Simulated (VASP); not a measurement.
Data:

```cif
data_AgCl
_chemical_formula_sum 'Ag1 Cl1'
_space_group_name_H-M_alt 'P 1'
_space_group_IT_number 1
_cell_length_a 3.95772
_cell_length_b 3.95772
_cell_length_c 3.95772
_cell_angle_alpha 60.000
_cell_angle_beta 60.000
_cell_angle_gamma 60.000
loop_
_space_group_symop_operation_xyz
  'x, y, z'
loop_
_atom_site_label
_atom_site_type_symbol
_atom_site_fract_x
_atom_site_fract_y
_atom_site_fract_z
_atom_site_occupancy
Ag1 Ag 0.00000 0.00000 0.00000 1
Cl1 Cl 0.50000 0.50000 0.50000 1
```

All values below come from PBE GGA, VASP's PBE PAW potentials (set 64) (plane waves; VASP). Settings: 480 eV cut-off, 8×8×8 Γ-centred mesh, Gaussian smearing of 0.050 eV, potentials Ag Cl.

Each relaxation starts from this cell; other phases were not tried.

The cell is relaxed at 10 GPa. What happens?

The volume per atom goes from 21.92 to 18.83 Å³ (-14.1 %), and the cell becomes a = b = c = 5.3206 Å, α = β = γ = 90.00°, space group Fm-3m. The gap on the mesh goes from 0.92 to 0.91 eV.

The cell is relaxed at 20 GPa. What happens?

The volume per atom goes from 21.92 to 17.20 Å³ (-21.5 %), and the cell becomes a = b = c = 5.163 Å, α = β = γ = 90.00°, space group Fm-3m. The gap on the mesh goes from 0.92 to 0.97 eV.

Failed runs are left out, and for metals the shear rows, which the mesh's noise covers.

The compound is AgCl in the rock salt structure.
